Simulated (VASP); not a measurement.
**How U changes MnAlGe**

Wanted: how far the results for MnAlGe hang on the Hubbard correction. The start is a cell from a database of measured crystal structures.

Program: VASP 6.6.1. Level of theory: PBEsol, spin-polarised from a ferromagnetic start; plane waves and PAW (Ge_d, Mn_pv, Al), in the first sound run; inputs show where later runs differ. Results are calculated unless marked as measured.

## (1) Starting point

The structure is tetragonal, space group P4/nmm (No. 129). The conventional cell has a = 3.914 Å, b = 3.914 Å, c = 5.933 Å, α = 90.00°, β = 90.00°, γ = 90.00°. Ge has 4 Mn at 2.57 Å and 5 Al at 2.65 to 2.77 Å nearest. Nearest to Mn lie 4 Al at 2.54 Å and 4 Ge at 2.57 Å and 4 Mn at 2.77 Å. Nearest to Al lie 4 Mn at 2.54 Å and 5 Ge at 2.65 to 2.77 Å. Farther neighbours are not listed.

## (2) Series over U, start order fm, U 0

U penalises partly filled orbitals; repeating the run over U shows how far moments and gap depend on it.

Contents of INCAR:

```
SYSTEM = MnAlGe
PREC = Accurate
ENCUT = 380
EDIFF = 1E-06
NELM = 150
ISMEAR = 1
SIGMA = 0.1
LREAL = .FALSE.
ALGO = Normal
GGA = PS
NBANDS = 40
ISPIN = 2
MAGMOM = 0 0 4 4 0 0
LMAXMIX = 4
LORBIT = 11
LWAVE = .FALSE.
LCHARG = .FALSE.
KPAR = 2
AMIX = 0.2
BMIX = 1E-04
AMIX_MAG = 0.8
BMIX_MAG = 1E-04
NEDOS = 1200
LASPH = .TRUE.
```

Contents of POSCAR:

```
MnAlGe
1.0
    3.9140000000      0.0000000000      0.0000000000
    0.0000000000      3.9140000000      0.0000000000
    0.0000000000      0.0000000000      5.9330000000
Ge Mn Al
2 2 2
Direct
    0.0000000000      0.5000000000      0.7200000000
    0.5000000000      0.0000000000      0.2800000000
    0.5000000000      0.5000000000      0.0000000000
    0.0000000000      0.0000000000      0.0000000000
    0.0000000000      0.5000000000      0.2730000000
    0.5000000000      0.0000000000      0.7270000000
```

Contents of KPOINTS:

```
Automatic mesh
0
Gamma
5 5 3
0 0 0
```

The projector-augmented-wave data sets are Ge_d, Mn_pv and Al (PBE family, release 64).

The run is started by

```
mpirun -np 2 vasp_std
```

Output:

```text
[banner, memory and clock lines left out]
running    2 mpi-ranks, on    1 nodes
 distrk:  each k-point on    1 cores,    2 groups
 distr:  one band on    1 cores,    1 groups

 POSCAR found type information on POSCAR GeMnAl
 POSCAR found :  3 types and       6 ions
|                                                                             |
|               ----> ADVICE to this user running VASP <----                  |
|                                                                             |
|     You enforced a specific xc type in the INCAR file but a different       |
|     [... a line on the potential file left out ...]
|     I HOPE YOU KNOW WHAT YOU ARE DOING!                                     |
|                                                                             |

 LDA part: xc-table for (Slater+PW92), standard interpolation
 POSCAR, INCAR and KPOINTS ok, starting setup
 FFT: planning ... GRIDC
 FFT: planning ... GRID_SOFT
 FFT: planning ... GRID
 WAVECAR not read
 entering main loop
       N       E                     dE             d eps       ncg     rms          rms(c)
DAV:   1     0.567728425678E+03    0.56773E+03   -0.25872E+04  2592   0.277E+03
DAV:   2     0.451469028023E+02   -0.52258E+03   -0.49699E+03  1920   0.725E+02
DAV:   3    -0.368202437155E+02   -0.81967E+02   -0.79955E+02  2128   0.187E+02
DAV:   4    -0.407461012652E+02   -0.39259E+01   -0.39085E+01  2296   0.455E+01
DAV:   5    -0.408471102341E+02   -0.10101E+00   -0.10099E+00  2168   0.828E+00    0.248E+01
DAV:   6    -0.401142043488E+02    0.73291E+00   -0.15966E+01  2248   0.302E+01    0.112E+01
DAV:   7    -0.389690189677E+02    0.11452E+01   -0.69482E+00  2256   0.184E+01    0.772E+00
DAV:   8    -0.386972305276E+02    0.27179E+00   -0.12295E+00  2352   0.799E+00    0.258E+00
DAV:   9    -0.386737412320E+02    0.23489E-01   -0.17998E-01  2240   0.244E+00    0.129E+00
DAV:  10    -0.386568875602E+02    0.16854E-01   -0.38991E-02  2280   0.141E+00    0.606E-01
DAV:  11    -0.386562770161E+02    0.61054E-03   -0.78111E-03  2176   0.615E-01    0.330E-01
DAV:  12    -0.386564114043E+02   -0.13439E-03   -0.16080E-03  2208   0.340E-01    0.174E-01
DAV:  13    -0.386563085412E+02    0.10286E-03   -0.38572E-04  2376   0.170E-01    0.769E-02
DAV:  14    -0.386563386734E+02   -0.30132E-04   -0.71627E-05  2216   0.591E-02    0.407E-02
DAV:  15    -0.386563445907E+02   -0.59173E-05   -0.87876E-06  1880   0.203E-02    0.265E-02
DAV:  16    -0.386563439602E+02    0.63052E-06   -0.69251E-06  1992   0.170E-02
   1 F= -.38656344E+02 E0= -.38654129E+02  d E =-.664581E-02  mag=     3.2751
```

Run time: 34 s. Hardware: 2 MPI ranks of Intel Xeon Platinum 8259CL at 2.50GHz (Skylake/Cascade Lake), shared host; peak memory 0.42 GiB.

The logs omit lines about the potential files and the build; timing stands in the text.

From OUTCAR (step 2):

```text
ion  position               nearest neighbor table
   1  0.000  0.500  0.720-   3 2.57   4 2.57   4 2.57   3 2.57   5 2.65   6 2.77   6 2.77   6 2.77
                             6 2.77
   2  0.500  0.000  0.280-   3 2.57   4 2.57   3 2.57   4 2.57   6 2.65   5 2.77   5 2.77   5 2.77
                             5 2.77
   3  0.500  0.500  0.000-   5 2.54   6 2.54   6 2.54   5 2.54   2 2.57   1 2.57   1 2.57   2 2.57
                             4 2.77   4 2.77   4 2.77   4 2.77
   4  0.000  0.000  0.000-   5 2.54   6 2.54   5 2.54   6 2.54   1 2.57   1 2.57   2 2.57   2 2.57
                             3 2.77   3 2.77   3 2.77   3 2.77
   5  0.000  0.500  0.273-   3 2.54   4 2.54   4 2.54   3 2.54   1 2.65   2 2.77   2 2.77   2 2.77
                             2 2.77
   6  0.500  0.000  0.727-   3 2.54   4 2.54   3 2.54   4 2.54   2 2.65   1 2.77   1 2.77   1 2.77
                             1 2.77

  LATTYP: Found a simple tetragonal cell.
 ALAT       =     3.9140000000
 C/A-ratio  =     1.5158405723

 Subroutine GETGRP returns: Found 16 space group operations
 (whereof  8 operations were pure point group operations)

The static configuration has the point symmetry D_2d.
 The point group associated with its full space group is D_4h.

 Found     12 irreducible k-points:

   k-points           NKPTS =     12   k-points in BZ     NKDIM =     12   number of bands    NBANDS=     40

   dimension x,y,z NGX =    28 NGY =   28 NGZ =   40
   dimension x,y,z NGXF=    56 NGYF=   56 NGZF=   80

   ENCUT  =  380.0 eV  27.93 Ry    5.28 a.u.   6.22  6.22  9.43*2*pi/ulx,y,z

   NELECT =      60.0000    total number of electrons

 k-points in reciprocal lattice and weights: Automatic mesh
   0.00000000  0.00000000  0.00000000       0.013
   0.20000000  0.00000000  0.00000000       0.053
   0.40000000  0.00000000  0.00000000       0.053
   0.20000000  0.20000000  0.00000000       0.053
   0.40000000  0.20000000  0.00000000       0.107
   0.40000000  0.40000000  0.00000000       0.053
   0.00000000  0.00000000  0.33333333       0.027
   0.20000000  0.00000000  0.33333333       0.107
   0.40000000  0.00000000  0.33333333       0.107
   0.20000000  0.20000000  0.33333333       0.107
   0.40000000  0.20000000  0.33333333       0.213
   0.40000000  0.40000000  0.33333333       0.107

 average (electrostatic) potential at core
       1 -70.7156       2 -70.7156       3 -66.2668       4 -66.2668       5 -72.0738
       6 -72.0738

 E-fermi :   8.1261

 spin component 1
 k-point     1 :       0.0000    0.0000    0.0000
  band No.  band energies     occupation
    ...
     27       6.4713      1.00000
     28       6.7102      1.00000
     29       6.8118      1.00000
     30       6.8118      1.00000
     31       7.3805      1.00000
     32       8.5761     -0.00000
     33       8.8253     -0.00000
     34      10.8526      0.00000
     35      10.8526      0.00000
     36      11.4190      0.00000
    ...

 k-point     2 :       0.2000    0.0000    0.0000
  band No.  band energies     occupation
    ...
     27       6.4989      1.00000
     28       6.6080      1.00000
     29       6.8328      1.00000
     30       7.1460      1.00000
     31       7.5623      1.00000
     32       8.4141     -0.00018
     33       8.4646     -0.00001
     34      10.4174      0.00000
     35      10.5542      0.00000
     36      10.8412      0.00000
    ...

 k-point     3 :       0.4000    0.0000    0.0000
  band No.  band energies     occupation
    ...
     28       6.3409      1.00000
     29       6.7222      1.00000
     30       6.7696      1.00000
     31       7.0780      1.00000
     32       7.5345      1.00000
     33       8.6687     -0.00000
     34       9.8854     -0.00000
     35      10.6270      0.00000
     36      11.4226      0.00000
     37      12.2166      0.00000
    ...

 k-point     4 :       0.2000    0.2000    0.0000
  band No.  band energies     occupation
    ...
     27       6.4250      1.00000
     28       6.7716      1.00000
     29       6.8890      1.00000
     30       6.9931      1.00000
     31       7.9395      1.01205
     32       8.3559     -0.00272
     33       8.5867     -0.00000
     34       8.6432     -0.00000
     35      10.5287      0.00000
     36      11.4625      0.00000
    ...

 k-point     5 :       0.4000    0.2000    0.0000
  band No.  band energies     occupation
    ...
     28       6.3578      1.00000
     29       6.6294      1.00000
     30       6.8850      1.00000
     31       7.1081      1.00000
     32       7.5031      1.00000
     33       8.3305     -0.00692
     34       8.5184     -0.00000
     35       9.9842     -0.00000
     36      11.0900      0.00000
     37      11.9765      0.00000
    ...

 k-point     6 :       0.4000    0.4000    0.0000
  band No.  band energies     occupation
    ...
     28       6.0479      1.00000
     29       6.4628      1.00000
     30       6.7227      1.00000
     31       7.0501      1.00000
     32       7.2381      1.00000
     33       8.2146     -0.00880
     34       8.2610     -0.03344
     35       9.0390     -0.00000
     36       9.4703     -0.00000
     37      10.8714      0.00000
    ...

  Total       -3.1325208     -3.1325208     -4.7143044      0.0000000      0.0000000     -0.0000000
  in kB      -55.2190018    -55.2190018    -83.1021404      0.0000000      0.0000000     -0.0000000
  external PRESSURE =     -64.5133814 kB  Pullay stress =       0.0000000 kB

  energy-cutoff  :      380.00
  volume of cell :       90.89
      direct lattice vectors                 reciprocal lattice vectors
     3.914000000  0.000000000  0.000000000     0.255493102  0.000000000  0.000000000
     0.000000000  3.914000000  0.000000000     0.000000000  0.255493102  0.000000000
     0.000000000  0.000000000  5.933000000     0.000000000  0.000000000  0.168548795

 POSITION                                       TOTAL-FORCE (eV/Angst)
 -----------------------------------------------------------------------------------
      0.00000      1.95700      4.27176         0.000000      0.000000      0.133556
      1.95700      0.00000      1.66124         0.000000      0.000000     -0.133556
      1.95700      1.95700      0.00000        -0.000000     -0.000000      0.000000
      0.00000      0.00000      0.00000        -0.000000      0.000000      0.000000
      0.00000      1.95700      1.61971        -0.000000      0.000000      0.663293
      1.95700      0.00000      4.31329        -0.000000      0.000000     -0.663293
 -----------------------------------------------------------------------------------
    total drift:                               -0.000000      0.000000      0.000000

  FREE ENERGIE OF THE ION-ELECTRON SYSTEM (eV)
  ---------------------------------------------------
  free  energy   TOTEN  =       -38.6563439602 eV

  energy  without entropy=      -38.6496981548  energy(sigma->0) =      -38.65412869

 total charge
# of ion       s       p       d       tot
------------------------------------------
    1        1.113   1.245  10.049  12.407
    2        1.113   1.245  10.049  12.407
    3        0.315   6.318   5.222  11.855
    4        0.315   6.318   5.222  11.855
    5        0.413   0.370   0.000   0.784
    6        0.413   0.370   0.000   0.784
--------------------------------------------------
tot          3.683  15.867  30.543  50.093

 magnetization (x)
# of ion       s       p       d       tot
------------------------------------------
    1       -0.006  -0.057   0.003  -0.060
    2       -0.006  -0.057   0.003  -0.060
    3        0.009   0.019   1.685   1.713
    4        0.009   0.019   1.685   1.713
    5       -0.013  -0.011   0.000  -0.025
    6       -0.013  -0.011   0.000  -0.025
--------------------------------------------------
tot         -0.021  -0.099   3.376   3.256

[... 6 further parts left out ...]
```

The magnetic state follows from one typed start and may not be the lowest. The k-mesh is coarse for a metal. The PAW data sets were made with PBE, which is usual practice but a small mismatch for other functionals.

Numbers from this step:

```
electronic cycles                                 : 16
electrons                                         : 60
free energy (TOTEN)                               : -38.66 eV
energy at zero smearing                           : -38.65 eV
Fermi energy                                      : 8.126 eV
moment of the cell, from the last line of the log : 3.275 μB
labelled metallic, from the levels on this mesh   : yes
```

Spin moment in the PAW sphere by atom:

```
atom  spin moment in the PAW sphere (μB)
 Ge1                               -0.06
 Ge2                               -0.06
 Mn3                                1.71
 Mn4                                1.71
 Al5                               -0.03
 Al6                               -0.03
```

Force by atom:

```
atom  x (eV/Å)  y (eV/Å)  z (eV/Å)   size
 Ge1     0.000     0.000     0.134  0.134
 Ge2     0.000     0.000    -0.134  0.134
 Mn3     0.000     0.000     0.000  0.000
 Mn4     0.000     0.000     0.000  0.000
 Al5     0.000     0.000     0.663  0.663
 Al6     0.000     0.000    -0.663  0.663
```

Energy at zero smearing: -38.65413 eV.

## (3) Series over U, start order AFM, U 0

This step: PBEsol, spin-polarised from an antiferromagnetic start; plane waves and PAW (Ge_d, Mn_pv, Al) (VASP 6.6.1).

INCAR, as its differences from that of step 2:

```diff
@@ -12,3 +12,3 @@
 ISPIN = 2
-MAGMOM = 0 0 4 4 0 0
+MAGMOM = 0 0 4 -4 0 0
 LMAXMIX = 4
```

POSCAR is that of step 2.

KPOINTS is that of step 2.

The run is started by

```
mpirun -np 2 vasp_std
```

Output:

```text
[banner, memory and clock lines left out]
running    2 mpi-ranks, on    1 nodes
 distrk:  each k-point on    1 cores,    2 groups
 distr:  one band on    1 cores,    1 groups

 POSCAR found type information on POSCAR GeMnAl
 POSCAR found :  3 types and       6 ions
 [... a notice as in an earlier step ...]

 LDA part: xc-table for (Slater+PW92), standard interpolation
 POSCAR, INCAR and KPOINTS ok, starting setup
 FFT: planning ... GRIDC
 FFT: planning ... GRID_SOFT
 FFT: planning ... GRID
 WAVECAR not read
 entering main loop
       N       E                     dE             d eps       ncg     rms          rms(c)
DAV:   1     0.573913498730E+03    0.57391E+03   -0.25643E+04  2552   0.277E+03
DAV:   2     0.467206562077E+02   -0.52719E+03   -0.50185E+03  1920   0.727E+02
DAV:   3    -0.366850241614E+02   -0.83406E+02   -0.81486E+02  2152   0.190E+02
DAV:   4    -0.407929813484E+02   -0.41080E+01   -0.40960E+01  2272   0.466E+01
DAV:   5    -0.408985507399E+02   -0.10557E+00   -0.10556E+00  2176   0.843E+00    0.235E+01
DAV:   6    -0.399930984378E+02    0.90545E+00   -0.21508E+01  2296   0.311E+01    0.126E+01
DAV:   7    -0.386960316806E+02    0.12971E+01   -0.10756E+01  2232   0.202E+01    0.768E+00
DAV:   8    -0.383733641108E+02    0.32267E+00   -0.11249E+00  2416   0.775E+00    0.296E+00
DAV:   9    -0.383270699160E+02    0.46294E-01   -0.19678E-01  2144   0.265E+00    0.139E+00
DAV:  10    -0.383125581805E+02    0.14512E-01   -0.58790E-02  2192   0.165E+00    0.721E-01
DAV:  11    -0.383117770423E+02    0.78114E-03   -0.12990E-02  2184   0.819E-01    0.366E-01
DAV:  12    -0.383113382511E+02    0.43879E-03   -0.31732E-03  2240   0.470E-01    0.180E-01
DAV:  13    -0.383113797757E+02   -0.41525E-04   -0.62963E-04  2336   0.212E-01    0.891E-02
DAV:  14    -0.383113371227E+02    0.42653E-04   -0.14506E-04  2272   0.990E-02    0.441E-02
DAV:  15    -0.383113303797E+02    0.67430E-05   -0.17323E-05  2200   0.276E-02    0.211E-02
DAV:  16    -0.383113293120E+02    0.10677E-05   -0.99496E-06  2104   0.214E-02    0.691E-03
DAV:  17    -0.383113292368E+02    0.75239E-07   -0.84177E-07  1176   0.701E-03
   1 F= -.38311329E+02 E0= -.38306786E+02  d E =-.136312E-01  mag=    -0.0000
```

Elapsed: 36 s, on 2 MPI ranks; peak memory 0.42 GiB; 68 s of CPU time.

Parts of OUTCAR (step 3):

```text
 Found     12 irreducible k-points:

   NELECT =      60.0000    total number of electrons

 E-fermi :   8.0188

 spin component 1
 k-point     1 :       0.0000    0.0000    0.0000
  band No.  band energies     occupation
    ...
     26       6.2847      1.00000
     27       6.7323      1.00000
     28       7.5965      1.00000
     29       7.7265      1.00014
     30       7.7265      1.00014
     31       8.4379     -0.00000
     32       8.8189     -0.00000
     33       9.2840     -0.00000
     34      11.3553      0.00000
     35      11.3553      0.00000
    ...

 k-point     2 :       0.2000    0.0000    0.0000
  band No.  band energies     occupation
    ...
     26       6.4084      1.00000
     27       7.0223      1.00000
     28       7.5045      1.00000
     29       7.5535      1.00000
     30       7.8482      1.01829
     31       8.4144     -0.00000
     32       9.0127     -0.00000
     33       9.2381     -0.00000
     34      10.4777      0.00000
     35      11.0195      0.00000
    ...

 k-point     3 :       0.4000    0.0000    0.0000
  band No.  band energies     occupation
    ...
     26       6.3409      1.00000
     27       6.5469      1.00000
     28       6.9330      1.00000
     29       6.9596      1.00000
     30       7.6412      1.00000
     31       8.4448     -0.00000
     32       8.7162     -0.00000
     33       8.9939     -0.00000
     34      10.1594      0.00000
     35      10.9239      0.00000
    ...

 k-point     4 :       0.2000    0.2000    0.0000
  band No.  band energies     occupation
    ...
     26       6.5207      1.00000
     27       6.8498      1.00000
     28       7.4495      1.00000
     29       7.6227      1.00000
     30       7.7627      1.00088
     31       8.5551     -0.00000
     32       9.0706     -0.00000
     33       9.2381     -0.00000
     34       9.3947     -0.00000
     35      10.7388      0.00000
    ...

  Total       -1.5587209     -1.5587209     -3.4505811      0.0000000      0.0000000      0.0000000
  in kB      -27.4765966    -27.4765966    -60.8256600      0.0000000      0.0000000      0.0000000
  external PRESSURE =     -38.5929511 kB  Pullay stress =       0.0000000 kB

 POSITION                                       TOTAL-FORCE (eV/Angst)
 -----------------------------------------------------------------------------------
      0.00000      1.95700      4.27176        -0.000000     -0.000000      0.050108
      1.95700      0.00000      1.66124         0.000000     -0.000000     -0.050108
      1.95700      1.95700      0.00000        -0.000000     -0.000000      0.000000
      0.00000      0.00000      0.00000        -0.000000      0.000000      0.000000
      0.00000      1.95700      1.61971        -0.000000     -0.000000      0.888235
      1.95700      0.00000      4.31329        -0.000000      0.000000     -0.888235
 -----------------------------------------------------------------------------------
    total drift:                               -0.000000      0.000000      0.000000

  FREE ENERGIE OF THE ION-ELECTRON SYSTEM (eV)
  ---------------------------------------------------
  free  energy   TOTEN  =       -38.3113292368 eV

  energy  without entropy=      -38.2976980424  energy(sigma->0) =      -38.30678551

 total charge
# of ion       s       p       d       tot
------------------------------------------
    1        1.118   1.249  10.048  12.415
    2        1.118   1.249  10.048  12.415
    3        0.316   6.318   5.222  11.856
    4        0.316   6.318   5.222  11.856
    5        0.418   0.368   0.000   0.786
    6        0.418   0.368   0.000   0.786
--------------------------------------------------
tot          3.704  15.870  30.540  50.114

 magnetization (x)
# of ion       s       p       d       tot
------------------------------------------
    1        0.000   0.000   0.000   0.000
    2        0.000   0.000   0.000   0.000
    3        0.027   0.037   2.048   2.112
    4       -0.027  -0.037  -2.048  -2.112
    5        0.000   0.000   0.000   0.000
    6        0.000   0.000   0.000   0.000
--------------------------------------------------
tot          0.000   0.000   0.000   0.000

[... 9 parts as in an earlier step ...]

[... 4 further parts left out ...]
```

This step gave:

| Property | Result |
| --- | --- |
| electronic cycles | 17 |
| free energy (TOTEN) | -38.31 eV |
| energy at zero smearing | -38.31 eV |
| Fermi energy | 8.019 eV |

Spin moment in the PAW sphere by atom:

```
atom  spin moment in the PAW sphere (μB)
 Ge1                                0.00
 Ge2                                0.00
 Mn3                                2.11
 Mn4                               -2.11
 Al5                                0.00
 Al6                                0.00
```

Force by atom:

```
atom  x (eV/Å)  y (eV/Å)  z (eV/Å)   size
 Ge1     0.000     0.000     0.050  0.050
 Ge2     0.000     0.000    -0.050  0.050
 Mn3     0.000     0.000     0.000  0.000
 Mn4     0.000     0.000     0.000  0.000
 Al5     0.000     0.000     0.888  0.888
 Al6     0.000     0.000    -0.888  0.888
```

Energy at zero smearing: -38.30679 eV.

The run ends at a pressure of -3.86 GPa, with forces up to 0.89 eV/Å.

(Part 1 of 3 ends here.)

[Lines on the potential files, build, host, timing and source positions are cut from VASP's logs without a mark.]

[Logs are printed without paths, hosts, clocks, repeated set-up lines and the standing remarks that a program may print on its own settings, such as how far it seeks lower states.]

[Hosts, paths, dates, database ids (printed as entryN), source tags and the programs' standing remarks are cut or masked in the printed files.]

[In band tables of VASP the shares of atoms and orbitals are scaled to a sum of 1 inside the atoms' spheres.]

[Runs that stopped without an error message from VASP are left out.]
